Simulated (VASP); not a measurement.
# GdBi (CsCl type) (Pm-3m) in VASP: a series of runs

The runs below take GdBi (CsCl type) through single point, with r2SCAN.

All numbers are computed with VASP 6.6.1; they aren't measurements. Logs are shortened: lines on timing, memory, paths and dates and some standing lists are left out, and cuts for length are marked.

## 1. The cell of the first run

Symmetry: Pm-3m, No. 221, cubic system. Conventional cell: a = 3.092 Å, b = 3.092 Å, c = 3.092 Å, α = 90.00°, β = 90.00°, γ = 90.00°. Gd (site symmetry m-3m) has 8 Bi at 2.68 Å and 6 Gd at 3.09 Å within 3.5 Å. Bi (site symmetry m-3m) has 8 Gd at 2.68 Å and 6 Bi at 3.09 Å within 3.5 Å.

## 2. Single point, r2SCAN, collinear spin, ferromagnetic start (volume scaled by 0.5)

POSCAR reads:

```
GdBi
1.0
    3.0920929308      0.0000000000      0.0000000000
    0.0000000000      3.0920929308      0.0000000000
    0.0000000000      0.0000000000      3.0920929308
Gd Bi
1 1
Direct
    0.0000000000      0.0000000000      0.0000000000
    0.5000000000      0.5000000000      0.5000000000
```

INCAR.step1 reads:

```
PREC = Accurate
ENCUT = 520
ISMEAR = -1
SIGMA = 0.08
LREAL = False
LASPH = True
NELM = 150
ISPIN = 2
MAGMOM = 7 0
LMAXMIX = 6
NBANDS = 28
GGA = PE
ALGO = Normal
EDIFF = 1E-4
LWAVE = True
LCHARG = False
```

INCAR.step2 reads:

```
PREC = Accurate
ENCUT = 520
EDIFF = 1E-6
ISMEAR = -1
SIGMA = 0.08
LREAL = False
LASPH = True
NELM = 150
ALGO = Normal
ISIF = 2
LWAVE = False
LCHARG = False
ISPIN = 2
MAGMOM = 7 0
LORBIT = 11
LMAXMIX = 6
METAGGA = R2SCAN
LMIXTAU = True
NBANDS = 28
ISTART = 1
```

KPOINTS reads:

```
Automatic mesh
0
Gamma
  11 11 11
```

Potentials or basis: VASP PAW PBE potentials, release 64 (Gd, Bi_d).

The run is started by

```sh
cat potpaw_PBE.64/Gd/POTCAR potpaw_PBE.64/Bi_d/POTCAR > POTCAR
cp INCAR.step1 INCAR
mpirun -np 1 vasp_std > vasp.out
cp INCAR.step2 INCAR
mpirun -np 1 vasp_std > vasp.out
```

OUTCAR:

```text
PREC = Accurate
   ENCUT = 520
   EDIFF = 1E-6
   ISMEAR = -1
   LREAL = False
   LASPH = True
   NELM = 150
   ISIF = 2
   ISPIN = 2
   LORBIT = 11
   METAGGA = R2SCAN
   ISTART = 1

 ion  position               nearest neighbor table
   1  0.000  0.000  0.000-   2 2.68   2 2.68   2 2.68   2 2.68   2 2.68   2 2.68   2 2.68   2 2.68

   2  0.500  0.500  0.500-   1 2.68   1 2.68   1 2.68   1 2.68   1 2.68   1 2.68   1 2.68   1 2.68

  LATTYP: Found a simple cubic cell.
 ALAT       =     3.0920929308

  Lattice vectors:

 A1 = (   3.0920929308,   0.0000000000,   0.0000000000)
 A2 = (   0.0000000000,   3.0920929308,   0.0000000000)
 A3 = (   0.0000000000,   0.0000000000,   3.0920929308)

Analysis of symmetry for initial positions (statically):
=====================================================================
 Subroutine PRICEL returns:
 Original cell was already a primitive cell.

 Routine SETGRP: Setting up the symmetry group for a
 simple cubic supercell.

 Subroutine GETGRP returns: Found 48 space group operations
 (whereof 48 operations were pure point group operations)
 out of a pool of 48 trial point group operations.

The static configuration has the point symmetry O_h .

Analysis of symmetry for dynamics (positions and initial velocities):
=====================================================================
 Subroutine PRICEL returns:
 Original cell was already a primitive cell.

 Routine SETGRP: Setting up the symmetry group for a
 simple cubic supercell.

 Subroutine GETGRP returns: Found 48 space group operations
 (whereof 48 operations were pure point group operations)
 out of a pool of 48 trial point group operations.

The dynamic configuration has the point symmetry O_h .

Analysis of structural, dynamic, and magnetic symmetry:
=====================================================================
 Subroutine PRICEL returns:
 Original cell was already a primitive cell.

 Routine SETGRP: Setting up the symmetry group for a
 simple cubic supercell.

 Subroutine GETGRP returns: Found 48 space group operations
 (whereof 48 operations were pure point group operations)
 out of a pool of 48 trial point group operations.

The overall configuration has the point symmetry O_h .

 Subroutine INISYM returns: Found 48 space group operations
 (whereof 48 operations are pure point group operations),
[... 109 lines left out ...]
   EMIN   =  10.00;   EMAX   =-10.00  energy-range for DOS
   EFERMI =   0.00;   METHOD = LEGACY
   ISMEAR =    -1;   SIGMA  =   0.08  broadening in eV -4-tet -1-fermi 0-gaus
   EFERMI_NEDOS =   21; number of points for ismear=-14 and -15
   IALGO  =     38    algorithm
   IMIX   =      4    mixing-type and parameters
     AMIX     =   0.40;   BMIX     =  1.00
     AMIX_MAG =   1.60;   BMIX_MAG =  1.00
  volume/ion in A,a.u.               =      14.78        99.75
  Fermi-wavevector in a.u.,A,eV,Ry     =   1.698219  3.209168 39.238475  2.883947
  Thomas-Fermi vector in A             =   2.778758
   LORBIT       =     11    0 simple, 1 ext, 2 COOP (PROOUT), +10 PAW based schemes
   METAGGA = R2SCAN    functional components
   LHFCALC =     F    Hartree Fock is set to
   AEXX    =    0.0000 exact exchange contribution
   IVDW    =     0    specifies the selected vdW correction
   LEPSILON=     F    determine dielectric tensor
   LRPA    =     F    only Hartree local field effects (RPA)
 spin polarized calculation
  energy-cutoff  :      520.00
  volume of cell :       29.56
 maximum number of plane-waves:       812
 NGX is ok and might be reduce to    24
   NGX = 11   NGY = 11   NGZ = 11

 number of electron      32.9999997 magnetization       7.3481537

 Free energy of the ion-electron system (eV)
  ---------------------------------------------------
  ext. energy  EPLUGINS =         0.00000000
  ---------------------------------------------------
  free energy    TOTEN  =       -92.44324967 eV

  energy without entropy =      -92.41078353  energy(sigma->0) =      -92.42701660

 E-fermi :  14.1406     XC(G=0): -15.5741

 val. band max:       14.1335703571   @ k =   0.3636   0.2727   0.0909
 cond. band min:      14.1660192747   @ k =   0.0909   0.0909   0.0909
 fundamental gap:      0.0324489177
 Fermi energy:        14.1405753722

 spin component 1

 k-point     1 :       0.0000    0.0000    0.0000
  band No.  band energies     occupation
      1     -32.2440      1.00000
      2     -10.6385      1.00000
      3     -10.6385      1.00000
      4     -10.1300      1.00000
      5     -10.1300      1.00000
      6     -10.1300      1.00000
[... 733 lines left out ...]
     27      27.5886      0.00000
     28      30.2662      0.00000

 [... further k-points ...]

 spin component 2

 k-point     1 :       0.0000    0.0000    0.0000
  band No.  band energies     occupation
      1     -28.5814      1.00000
      2     -10.6688      1.00000
      3     -10.6688      1.00000
      4     -10.1130      1.00000
      5     -10.1130      1.00000
      6     -10.1130      1.00000
[... 733 lines left out ...]
     27      28.3879      0.00000
     28      31.4022      0.00000

 [... further k-points ...]
[... 5 lines left out ...]
  --------------------------------------------------------------------------------------
  -------------------------------------------------------------------------------------
  Total       31.0036864     31.0036864     31.0036864      0.0000000      0.0000000      0.0000000
  in kB     1680.2205972   1680.2205972   1680.2205972      0.0000000      0.0000000      0.0000000
  external PRESSURE =    1680.2205972 kB  Pullay stress =       0.0000000 kB

 VOLUME and BASIS-vectors are now :
 -----------------------------------------------------------------------------
  energy-cutoff  :      520.00
  volume of cell :       29.56
      direct lattice vectors                 reciprocal lattice vectors
     3.092092931  0.000000000  0.000000000     0.323405545  0.000000000  0.000000000
     0.000000000  3.092092931  0.000000000     0.000000000  0.323405545  0.000000000
     0.000000000  0.000000000  3.092092931     0.000000000  0.000000000  0.323405545

 POSITION                                       TOTAL-FORCE (eV/Angst)
 -----------------------------------------------------------------------------------
      0.00000      0.00000      0.00000         0.000000      0.000000      0.000000
      1.54605      1.54605      1.54605         0.000000      0.000000      0.000000
 -----------------------------------------------------------------------------------
    total drift:                                0.000000      0.000000     -0.000000

  FREE ENERGIE OF THE ION-ELECTRON SYSTEM (eV)
  ---------------------------------------------------
  free  energy   TOTEN  =       -92.4432496730 eV

  energy  without entropy=      -92.4107835268  energy(sigma->0) =      -92.42701660

 total charge

# of ion       s       p       d       f       tot
--------------------------------------------------
    1        2.082   5.671   1.343   7.012  16.108
    2        1.480   2.170  10.061   0.000  13.711
--------------------------------------------------
tot          3.562   7.841  11.404   7.012  29.819

 magnetization (x)

# of ion       s       p       d       f       tot
--------------------------------------------------
    1        0.006  -0.096   0.289   6.706   6.905
    2       -0.014  -0.036   0.018   0.000  -0.032
--------------------------------------------------
tot         -0.008  -0.132   0.307   6.706   6.873
```

OUTCAR.step1:

```text
PREC = Accurate
   ENCUT = 520
   ISMEAR = -1
   LREAL = False
   LASPH = True
[... 1731 lines left out ...]
      0.00000      0.00000      0.00000         0.000000      0.000000      0.000000
      1.54605      1.54605      1.54605         0.000000      0.000000      0.000000
 -----------------------------------------------------------------------------------
    total drift:                                0.000000      0.000000     -0.000000

  FREE ENERGIE OF THE ION-ELECTRON SYSTEM (eV)
  ---------------------------------------------------
  free  energy   TOTEN  =        -8.5285232968 eV

  energy  without entropy=       -8.4884688919  energy(sigma->0) =       -8.50849609
```

OSZICAR.step1:

```text
N       E                     dE             d eps       ncg     rms          rms(c)
DAV:   1     0.262572604558E+03    0.26257E+03   -0.13139E+04  8648   0.598E+03
[... 13 lines left out ...]
DAV:  15    -0.856525984133E+01    0.22723E-01   -0.17299E-02  8612   0.616E+00    0.957E+00
DAV:  16    -0.852110841795E+01    0.44151E-01   -0.26554E-01  8408   0.246E+01    0.584E+00
DAV:  17    -0.852369355678E+01   -0.25851E-02   -0.51552E-02  9848   0.509E+00    0.813E+00
DAV:  18    -0.852803321926E+01   -0.43397E-02   -0.14569E-02 10480   0.407E+00    0.691E+00
DAV:  19    -0.852876624908E+01   -0.73303E-03   -0.35372E-03 10816   0.532E-01    0.709E+00
DAV:  20    -0.852856612542E+01    0.20012E-03   -0.37812E-04  6032   0.302E-01    0.745E+00
DAV:  21    -0.852852329685E+01    0.42829E-04   -0.10222E-04  5116   0.810E-02
   1 F= -.85285233E+01 E0= -.85084961E+01  d E =-.400544E-01  mag=     6.9344
```

Wall time 6.3 min (1 thread of Intel Xeon Platinum 8259CL at 2.50GHz (Skylake/Cascade Lake), shared host); peak memory 0.23 GiB.

Results:

| Quantity | Value |
| --- | --- |
| Free energy | -92.4432 eV |
| Pressure | 168.0 GPa |
| Net moment | 7.35 μB per cell |
| Site moments | Gd +6.91; Bi -0.03 μB |
| Valence electrons inside the program's atomic spheres | Gd 16.11; Bi 13.71 |

Caveat: the PAW data sets were made with another functional, which shifts forces and pressure a little; spin-orbit coupling is left out, which moves the levels of the heavy elements; without U or exact exchange the f levels are misplaced, which can shift volumes.

## 3. Single point, r2SCAN, collinear spin, ferromagnetic start

POSCAR is that of step 2.

INCAR.step1 reads:

```
SYSTEM = GdBi
PREC = Accurate
ENCUT = 520
ISMEAR = -1
SIGMA = 0.08
LREAL = .FALSE.
LASPH = .TRUE.
NELM = 150
ISPIN = 2
MAGMOM = -7 0
LMAXMIX = 6
NBANDS = 28
GGA = PE
ALGO = Normal
EDIFF = 1E-4
LWAVE = .TRUE.
LCHARG = .FALSE.
```

INCAR.step2 reads:

```
SYSTEM = GdBi
PREC = Accurate
ENCUT = 520
EDIFF = 1E-6
ISMEAR = -1
SIGMA = 0.08
LREAL = .FALSE.
LASPH = .TRUE.
NELM = 150
ALGO = Normal
ISIF = 2
LWAVE = .FALSE.
LCHARG = .FALSE.
ISPIN = 2
MAGMOM = -7 0
LORBIT = 11
LMAXMIX = 6
METAGGA = R2SCAN
LMIXTAU = .TRUE.
NBANDS = 28
ISTART = 1
```

KPOINTS reads:

```
regular mesh
0
G
  11 11 11
  0 0 0
```

Potentials or basis: VASP PAW PBE potentials, release 64 (Gd, Bi_d).

The run is started by

```sh
cat potpaw_PBE.64/Gd/POTCAR potpaw_PBE.64/Bi_d/POTCAR > POTCAR
cp INCAR.step1 INCAR
mpirun -np 1 vasp_std > vasp.out
cp INCAR.step2 INCAR
mpirun -np 1 vasp_std > vasp.out
```

Run time: 5.9 min. Hardware: 1 thread of Intel Xeon Platinum 8259CL at 2.50GHz (Skylake/Cascade Lake), shared host; peak memory 0.22 GiB.

It converged, with:

```
Free energy                                           : -92.4432 eV
Pressure                                              : 168.1 GPa
Net moment                                            : -7.35 μB per cell
Site moments                                          : Gd -6.91; Bi +0.03 μB
Valence electrons inside the program's atomic spheres : Gd 16.11; Bi 13.71
```

Levels at points of the mesh, in eV from the Fermi level:
Spin up:
```csv
k point,band 10,band 11,band 12,band 13,band 14,band 15,band 16,band 17
"(0.00, 0.00, 0.00)",-15.87,-1.49,-1.49,1.38,1.38,1.38,2.20,2.20
```
Spin down:
```csv
k point,band 16,band 17,band 18,band 19,band 20,band 21,band 22,band 23,band 24,band 25
"(0.00, 0.00, 0.00)",-4.46,-4.29,-2.83,-2.83,3.56,3.56,3.56,5.70,5.70,5.70
```

Caveat: the PAW data sets were made with another functional, which shifts forces and pressure a little; spin-orbit coupling is left out, which moves the levels of the heavy elements; without U or exact exchange the f levels are misplaced, which can shift volumes.

## 4. Single point, r2SCAN, collinear spin, ferromagnetic start

POSCAR is that of step 3.

INCAR.step1 reads:

```
SYSTEM = GdBi
PREC = Accurate ; ENCUT = 520
ISMEAR = -1 ; SIGMA = 0.08
LREAL = .FALSE. ; LASPH = .TRUE.
NELM = 150 ; ISPIN = 2
MAGMOM = 7 0 ; LMAXMIX = 6
NBANDS = 28 ; GGA = PE
ALGO = Normal ; EDIFF = 1E-4
LWAVE = .TRUE. ; LCHARG = .FALSE.
```

INCAR.step2 reads:

```
SYSTEM = GdBi
PREC = Accurate ; ENCUT = 520
EDIFF = 1E-6 ; ISMEAR = -1
SIGMA = 0.08 ; LREAL = .FALSE.
LASPH = .TRUE. ; NELM = 150
ALGO = Normal ; ISIF = 2
LWAVE = .FALSE. ; LCHARG = .FALSE.
ISPIN = 2 ; MAGMOM = 7 0
LORBIT = 11 ; LMAXMIX = 6
METAGGA = R2SCAN ; LMIXTAU = .TRUE.
NBANDS = 28 ; ISTART = 1
```

KPOINTS is that of step 3.

The run is started by

```sh
cat potpaw_PBE.64/Gd/POTCAR potpaw_PBE.64/Bi_d/POTCAR > POTCAR
cp INCAR.step1 INCAR
mpirun -np 1 vasp_std > vasp.out
cp INCAR.step2 INCAR
mpirun -np 1 vasp_std > vasp.out
```

Wall time 6.1 min (1 thread of Intel Xeon Platinum 8259CL at 2.50GHz (Skylake/Cascade Lake), shared host); peak memory 0.23 GiB.

It converged, with:

```yaml
Free_energy: -92.4432 eV
Pressure: 168.0 GPa
Net_moment: 7.35 μB per cell
Site_moments: Gd +6.91; Bi -0.03 μB
Valence_electrons_inside_the_program's_atomic_spheres: Gd 16.11; Bi 13.71
```

Levels at points of the mesh, in eV from the Fermi level:
Spin up:
| k point | band 18 | band 19 | band 20 | band 21 | band 22 | band 23 |
| --- | --- | --- | --- | --- | --- | --- |
| (0.00, 0.00, 0.00) | -2.83 | -2.83 | 3.56 | 3.56 | 3.56 | 5.70 |
Spin down:
```tsv
k point	band 11	band 12	band 13	band 14	band 15	band 16
(0.00, 0.00, 0.00)	-1.49	-1.49	1.38	1.38	1.38	2.20
```

Caveat: the PAW data sets were made with another functional, which shifts forces and pressure a little; spin-orbit coupling is left out, which moves the levels of the heavy elements; without U or exact exchange the f levels are misplaced, which can shift volumes. The state reached can hang on the start; a lower one may exist.
